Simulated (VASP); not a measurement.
# Re in VASP: notebook

Re is run at these levels: PBE; tasks: single point.

Program: VASP 6.6.1. These are calculated values, not measurements. Logs are shortened: lines on timing, memory, paths and dates and some standing lists are left out, and cuts for length are marked.

## Step 1: The cell of the first run

The cell holds a wire or tube with vacuum around it, 1 atom: a = 12.000 Å, b = 12.000 Å, c = 2.299 Å, α = 90.00°, β = 90.00°, γ = 90.00°.

## Step 2: Single point, PBE

INCAR

```
SYSTEM = Re
PREC     = Accurate       ! precision mode
ENCUT    = 520            ! plane-wave cutoff, eV
EDIFF    = 1E-6           ! SCF threshold, eV
ISMEAR   = -1             ! smearing method
SIGMA    = 0.05           ! smearing width, eV
LREAL    = .False.        ! projectors in reciprocal space
LASPH    = .True.         ! aspherical terms in the spheres
NELM     = 60             ! most SCF steps
ALGO     = Normal         ! electronic algorithm
ISIF     = 2              ! what is computed and relaxed
LWAVE    = .False.        ! write WAVECAR
LCHARG   = .False.        ! write CHGCAR
GGA      = PE             ! functional
NBANDS   = 10             ! bands
```

KPOINTS

```
Automatic mesh
0
Gamma
  1 1 46
  0 0 0
```

POSCAR

```
Re
1.0
   12.0000000000      0.0000000000      0.0000000000
    0.0000000000     12.0000000000      0.0000000000
    0.0000000000      0.0000000000      2.2992000000
Re
1
Direct
    0.5000000000      0.5000000000      0.0000000000
```

Potentials or basis: VASP PAW PBE potentials, release 64 (Re).

Run with:

```sh
$ cat potpaw_PBE.64/Re/POTCAR > POTCAR
$ mpirun -np 1 vasp_std > vasp.out
```

OUTCAR:

```text
SYSTEM = Re
   PREC = Accurate
   ENCUT = 520
   EDIFF = 1E-6
   ISMEAR = -1
   LREAL = .False.
   LASPH = .True.
   NELM = 60
   ISIF = 2
   GGA = PE

 ion  position               nearest neighbor table
   1  0.500  0.500  0.000-

  LATTYP: Found a simple tetragonal cell.
 ALAT       =    12.0000000000
 C/A-ratio  =     0.1916000000

  Lattice vectors:

 A1 = (  12.0000000000,   0.0000000000,   0.0000000000)
 A2 = (   0.0000000000,  12.0000000000,   0.0000000000)
 A3 = (   0.0000000000,   0.0000000000,   2.2992000000)

Analysis of symmetry for initial positions (statically):
=====================================================================
 Subroutine PRICEL returns:
 Original cell was already a primitive cell.

 Routine SETGRP: Setting up the symmetry group for a
 simple tetragonal supercell.

 Subroutine GETGRP returns: Found 16 space group operations
 (whereof 16 operations were pure point group operations)
 out of a pool of 16 trial point group operations.

The static configuration has the point symmetry D_4h.

Analysis of symmetry for dynamics (positions and initial velocities):
=====================================================================
 Subroutine PRICEL returns:
 Original cell was already a primitive cell.

 Routine SETGRP: Setting up the symmetry group for a
 simple tetragonal supercell.

 Subroutine GETGRP returns: Found 16 space group operations
 (whereof 16 operations were pure point group operations)
 out of a pool of 16 trial point group operations.

The dynamic configuration has the point symmetry D_4h.

 Subroutine INISYM returns: Found 16 space group operations
 (whereof 16 operations are pure point group operations),
 and found     1 'primitive' translations

----------------------------------------------------------------------------------------

                                     Primitive cell

  volume of cell :     331.0848

  direct lattice vectors                    reciprocal lattice vectors
    12.000000000  0.000000000  0.000000000     0.083333333  0.000000000  0.000000000
     0.000000000 12.000000000  0.000000000     0.000000000  0.083333333  0.000000000
     0.000000000  0.000000000  2.299200000     0.000000000  0.000000000  0.434933890

  length of vectors
    12.000000000 12.000000000  2.299200000     0.083333333  0.083333333  0.434933890

  position of ions in fractional coordinates (direct lattice)
[... 78 lines left out ...]
   EDIFFG = 0.1E-04   stopping-criterion for IOM
   NSW    =      0    number of steps for IOM
   IBRION =     -1    ionic relax: 0-MD 1-quasi-New 2-CG
   NFREE  =      0    steps in history (QN), initial steepest desc. (CG)
   ISIF   =      2    stress and relaxation
   ISYM   =      2    0-nonsym 1-usesym 2-fastsym
   POTIM  = 0.5000    time-step for ionic-motion
   TEBEG  =    0.0;   TEEND  =   0.0 temperature during run
   PSTRESS=    0.0 pullay stress
   NELECT =       7.0000    total number of electrons
   NUPDOWN=      -1.0000    fix difference up-down
   EMIN   =  10.00;   EMAX   =-10.00  energy-range for DOS
   EFERMI =   0.00;   METHOD = LEGACY
   ISMEAR =    -1;   SIGMA  =   0.05  broadening in eV -4-tet -1-fermi 0-gaus
   EFERMI_NEDOS =   21; number of points for ismear=-14 and -15
   IALGO  =     38    algorithm
   IMIX   =      4    mixing-type and parameters
     AMIX     =   0.40;   BMIX     =  1.00
     AMIX_MAG =   1.60;   BMIX_MAG =  1.00
  volume/ion in A,a.u.               =     331.08      2234.27
  Fermi-wavevector in a.u.,A,eV,Ry     =   0.452683  0.855447  2.788135  0.204922
  Thomas-Fermi vector in A             =   1.434667
   LORBIT       =      0    0 simple, 1 ext, 2 COOP (PROOUT), +10 PAW based schemes
   GGA     = PE    functional components
   LHFCALC =     F    Hartree Fock is set to
   AEXX    =    0.0000 exact exchange contribution
   IVDW    =     0    specifies the selected vdW correction
   LEPSILON=     F    determine dielectric tensor
   LRPA    =     F    only Hartree local field effects (RPA)
 non-spin polarized calculation
  energy-cutoff  :      520.00
  volume of cell :      331.08
 maximum number of plane-waves:      8953
 NGX is ok and might be reduce to    90
   NGX = 45   NGY = 45   NGZ =  9

 number of electron       6.9999999 magnetization

 Free energy of the ion-electron system (eV)
  ---------------------------------------------------
  ext. energy  EPLUGINS =         0.00000000
  ---------------------------------------------------
  free energy    TOTEN  =        -7.12791887 eV

  energy without entropy =       -7.11013702  energy(sigma->0) =       -7.11902794

 E-fermi :  -4.4913     XC(G=0):  -1.6022

 val. band max:       -4.5031893183   @ k =   0.0000   0.0000   0.2609
 cond. band min:      -4.4320788002   @ k =   0.0000   0.0000   0.2826
 fundamental gap:      0.0711105181
 Fermi energy:        -4.4913091123

 k-point     1 :       0.0000    0.0000    0.0000
  band No.  band energies     occupation
      1     -10.4131      2.00000
      2      -6.6502      2.00000
      3      -5.5404      2.00000
      4      -5.5404      2.00000
      5      -2.2791      0.00000
      6      -2.2791      0.00000
      7      -0.2042      0.00000
      8      -0.2042      0.00000
      9       0.2317      0.00000
     10       0.9805      0.00000
[... 287 lines left out ...]
 k-point    24 :       0.0000    0.0000    0.5000
  band No.  band energies     occupation
      1      -8.1134      2.00000
      2      -8.1134      2.00000
      3      -3.5233      0.00000
      4      -3.5233      0.00000
      5      -2.7555      0.00000
      6       1.0033      0.00000
      7       4.9080      0.00000
      8       4.9080      0.00000
      9       6.7660      0.00000
     10       6.9444      0.00000

------------------------ aborting loop because EDIFF is reached ----------------------------------------

  FORCE on cell =-STRESS in cart. coord.  units (eV):
  Direction    XX          YY          ZZ          XY          YZ          ZX
  --------------------------------------------------------------------------------------
  -------------------------------------------------------------------------------------
  Total       -0.0098894     -0.0098894     -3.5893107      0.0000000      0.0000000      0.0000000
  in kB       -0.0478568     -0.0478568    -17.3693031      0.0000000      0.0000000      0.0000000
  external PRESSURE =      -5.8216722 kB  Pullay stress =       0.0000000 kB

 VOLUME and BASIS-vectors are now :
 -----------------------------------------------------------------------------
  energy-cutoff  :      520.00
  volume of cell :      331.08
      direct lattice vectors                 reciprocal lattice vectors
    12.000000000  0.000000000  0.000000000     0.083333333  0.000000000  0.000000000
     0.000000000 12.000000000  0.000000000     0.000000000  0.083333333  0.000000000
     0.000000000  0.000000000  2.299200000     0.000000000  0.000000000  0.434933890

 POSITION                                       TOTAL-FORCE (eV/Angst)
 -----------------------------------------------------------------------------------
      6.00000      6.00000      0.00000         0.000000      0.000000      0.000000
 -----------------------------------------------------------------------------------
    total drift:                                0.000000     -0.000000     -0.000000

  FREE ENERGIE OF THE ION-ELECTRON SYSTEM (eV)
  ---------------------------------------------------
  free  energy   TOTEN  =        -7.1279188702 eV

  energy  without entropy=       -7.1101370165  energy(sigma->0) =       -7.11902794
```

OSZICAR:

```text
N       E                     dE             d eps       ncg     rms          rms(c)
DAV:   1     0.268966652338E+02    0.26897E+02   -0.18939E+03   662   0.411E+02
DAV:   2    -0.457777778812E+01   -0.31474E+02   -0.29671E+02   910   0.918E+01
DAV:   3    -0.717233504341E+01   -0.25946E+01   -0.23976E+01   768   0.266E+01
[... 11 lines left out ...]
DAV:  15    -0.712789199430E+01   -0.10448E-04   -0.11715E-06   614   0.606E-03    0.673E-04
DAV:  16    -0.712790811417E+01   -0.16120E-04   -0.86230E-07   568   0.524E-03    0.564E-04
DAV:  17    -0.712791369148E+01   -0.55773E-05   -0.19973E-07   614   0.211E-03    0.190E-04
DAV:  18    -0.712791853671E+01   -0.48452E-05   -0.45237E-07   516   0.218E-03    0.118E-04
DAV:  19    -0.712791887025E+01   -0.33353E-06   -0.32405E-08   562   0.659E-04
   1 F= -.71279189E+01 E0= -.71190279E+01  d E =-.177819E-01
```

stdout:

```text
POSCAR found type information on POSCAR Re
 POSCAR found :  1 types and       1 ions
 scaLAPACK will be used
 LDA part: xc-table for (Slater+PW92), standard interpolation
 POSCAR, INCAR and KPOINTS ok, starting setup
 FFT: planning ... GRIDC
 FFT: planning ... GRID_SOFT
 FFT: planning ... GRID
 WAVECAR not read
 entering main loop
```

Wall time 64 s (1 thread of AMD EPYC 9R45 (Zen 5), shared host); peak memory 0.37 GiB.

What came out:

* Free energy: -7.1279 eV
* Band gap on the k mesh: zero (an odd number of electrons rules out a gap without spin polarisation)

Caveat: spin-orbit coupling is left out, which moves the levels of the heavy elements.

## Step 3: Single point, PBE

This run uses another cell than the first one.

INCAR

```
  PREC = Accurate
  ENCUT = 520
  EDIFF = 1E-7
  ISMEAR = -1
  SIGMA = 0.05
  LREAL = False
  LASPH = True
  NELM = 80
  ALGO = Normal
  ISIF = 2
  LWAVE = False
  LCHARG = True
  GGA = PE
  LELF = True
  LVHAR = True
  NBANDS = 10
```

KPOINTS

```
regular mesh
0
Gamma
  1 1 46
```

POSCAR, as its differences from that of step 2:

```diff
@@ -4,3 +4,3 @@
     0.0000000000     12.0000000000      0.0000000000
-    0.0000000000      0.0000000000      2.2992000000
+    0.0000000000      0.0000000000      2.5147500000
 Re
```

Potentials or basis: VASP PAW PBE potentials, release 64 (Re).

Run with:

```sh
$ cat potpaw_PBE.64/Re/POTCAR > POTCAR
$ mpirun -np 1 vasp_std > vasp.out
```

Wall time 77 s (1 thread of AMD EPYC 9R45 (Zen 5), shared host); peak memory 0.39 GiB.

The run converged. Its results:

| Property | Result |
| --- | --- |
| Free energy | -6.5019 eV |
| Band gap on the k mesh | zero (an odd number of electrons rules out a gap without spin polarisation) |

Levels at points of the mesh, in eV from the Fermi level:
| k point | band 1 | band 2 | band 3 | band 4 | band 5 | band 6 | band 7 | band 8 | band 9 |
| --- | --- | --- | --- | --- | --- | --- | --- | --- | --- |
| (0.00, 0.00, 0.00) | -4.95 | -1.55 | -0.69 | -0.69 | 2.40 | 2.40 | 2.90 | 2.90 | 4.80 |
| (0.00, 0.00, 0.50) | -2.51 | -2.51 | 0.61 | 0.61 | 1.09 | 4.33 | 8.36 | 8.36 | 9.44 |

Caveat: spin-orbit coupling is left out, which moves the levels of the heavy elements.

## Step 4: Single point, PBE, collinear spin

INCAR

```
SYSTEM = Re
ALGO = Normal ; EDIFF = 1E-6
ENCUT = 520 ; GGA = PE
ISIF = 2 ; ISMEAR = -1
ISPIN = 2 ; LASPH = .True.
LCHARG = .False. ; LMAXMIX = 4
LORBIT = 11 ; LREAL = .False.
LWAVE = .False. ; MAGMOM = 0.3
NBANDS = 14 ; NELM = 150
PREC = Accurate ; SIGMA = 0.05
```

KPOINTS

```
k-points
0
Gamma
  1 1 46
  0 0 0
```

POSCAR, as its differences from that of step 3:

```diff
@@ -4,3 +4,3 @@
     0.0000000000     12.0000000000      0.0000000000
-    0.0000000000      0.0000000000      2.5147500000
+    0.0000000000      0.0000000000      2.2992000000
 Re
```

Run with:

```sh
$ cat potpaw_PBE.64/Re/POTCAR > POTCAR
$ mpirun -np 1 vasp_std > vasp.out
```

Wall time 3.3 min (1 thread of AMD EPYC 9R45 (Zen 5), shared host); peak memory 0.54 GiB.

Results (log left out):

- Free energy: -7.1279 eV
- Net moment: 0.00 μB per cell
- Valence electrons inside the program's atomic spheres: Re 5.79

Levels at points of the mesh, in eV from the Fermi level:
Spin up:
| k point | band 1 | band 2 | band 3 | band 4 | band 5 | band 6 | band 7 | band 8 |
| --- | --- | --- | --- | --- | --- | --- | --- | --- |
| (0.00, 0.00, 0.00) | -5.92 | -2.16 | -1.05 | -1.05 | 2.21 | 2.21 | 4.29 | 4.29 |
| (0.00, 0.00, 0.50) | -3.62 | -3.62 | 0.97 | 0.97 | 1.74 | 5.49 | 9.40 | 9.40 |
Spin down:
```csv
k point,band 2,band 3,band 4,band 5,band 6,band 7
"(0.00, 0.00, 0.00)",-2.16,-1.05,-1.05,2.21,2.21,4.29
"(0.00, 0.00, 0.50)",-3.62,0.97,0.97,1.74,5.49,9.40
```

Caveat: spin-orbit coupling is left out, which moves the levels of the heavy elements.

## Step 5: Single point, PBE, collinear spin

This run uses another cell than the first one.

INCAR

```
ALGO = Normal
EDIFF = 1E-6
ENCUT = 520
GGA = PE
ISIF = 2
ISMEAR = -1
ISPIN = 2
LASPH = T
LCHARG = T
LELF = T
LMAXMIX = 4
LORBIT = 11
LREAL = F
LVHAR = T
LWAVE = F
MAGMOM = 1
NBANDS = 14
NELM = 150
PREC = Accurate
SIGMA = 0.05
```

KPOINTS

```
k-points
0
Gamma
  1 1 46
```

POSCAR, as its differences from that of step 4:

```diff
@@ -4,3 +4,3 @@
     0.0000000000     12.0000000000      0.0000000000
-    0.0000000000      0.0000000000      2.2992000000
+    0.0000000000      0.0000000000      2.7782000000
 Re
```

Potentials or basis: VASP PAW PBE potentials, release 64 (Re).

Run with:

```sh
$ cat potpaw_PBE.64/Re/POTCAR > POTCAR
$ mpirun -np 1 vasp_std > vasp.out
```

OUTCAR:

```text
EDIFF = 1E-6
   ENCUT = 520
   GGA = PE
   ISIF = 2
   ISMEAR = -1
   ISPIN = 2
   LASPH = T
   LORBIT = 11
   LREAL = F
   NELM = 150
   PREC = Accurate

 ion  position               nearest neighbor table
   1  0.500  0.500  0.000-

  LATTYP: Found a simple tetragonal cell.
 ALAT       =    12.0000000000
 C/A-ratio  =     0.2315166667

  Lattice vectors:

[... 1020 lines left out ...]
  Direction    XX          YY          ZZ          XY          YZ          ZX
  --------------------------------------------------------------------------------------
  -------------------------------------------------------------------------------------
  Total       -0.0093552     -0.0093552     -6.9082948      0.0000000      0.0000000      0.0000000
  in kB       -0.0374659     -0.0374659    -27.6665782      0.0000000      0.0000000      0.0000000
  external PRESSURE =      -9.2471700 kB  Pullay stress =       0.0000000 kB

 VOLUME and BASIS-vectors are now :
 -----------------------------------------------------------------------------
  energy-cutoff  :      520.00
  volume of cell :      400.06
      direct lattice vectors                 reciprocal lattice vectors
    12.000000000  0.000000000  0.000000000     0.083333333  0.000000000  0.000000000
     0.000000000 12.000000000  0.000000000     0.000000000  0.083333333  0.000000000
     0.000000000  0.000000000  2.778200000     0.000000000  0.000000000  0.359945288

 POSITION                                       TOTAL-FORCE (eV/Angst)
 -----------------------------------------------------------------------------------
      6.00000      6.00000      0.00000         0.000000      0.000000      0.000000
 -----------------------------------------------------------------------------------
    total drift:                                0.000000     -0.000000     -0.000000

  FREE ENERGIE OF THE ION-ELECTRON SYSTEM (eV)
  ---------------------------------------------------
  free  energy   TOTEN  =        -6.2314345307 eV

  energy  without entropy=       -6.2184265460  energy(sigma->0) =       -6.22493054

 total charge

# of ion       s       p       d       tot
------------------------------------------
    1        0.612   0.119   4.568   5.299

 magnetization (x)

# of ion       s       p       d       tot
------------------------------------------
    1        0.162   0.027   2.578   2.767
```

It took 5.1 min on 1 thread of AMD EPYC 9R45 (Zen 5), shared host; peak memory 0.67 GiB.

Results:

```
Free energy                                           : -6.2314 eV
Net moment                                            : 3.37 μB per cell
Site moments                                          : Re +2.77 μB
Valence electrons inside the program's atomic spheres : Re 5.30
```

Caveat: spin-orbit coupling is left out, which moves the levels of the heavy elements.

## Step 6: The runs side by side

```tsv
spin	cell	gap on the mesh (eV)	moment (μB)
off	a = 12.000, b = 12.000, c = 2.299 Å, 1 atom	none	-
off	a = 12.000, b = 12.000, c = 2.515 Å, 1 atom	none	-
collinear	a = 12.000, b = 12.000, c = 2.299 Å, 1 atom	none	0.00
collinear	a = 12.000, b = 12.000, c = 2.778 Å, 1 atom	none	3.37
```

Alike in all rows: task single point; level PBE; potentials or basis VASP PAW PBE potentials, release 64 (Re); k mesh 1 × 1 × 46; cutoff (eV) 520; smearing fermi-dirac 0.05 eV.

Caveats: spin-orbit coupling is left out, which moves the levels of the heavy elements.

Total energies depend on the potentials used, so only differences within one code and one set of settings carry meaning.

The gap in the log of VASP goes by the Fermi energy; the results here count the filled bands.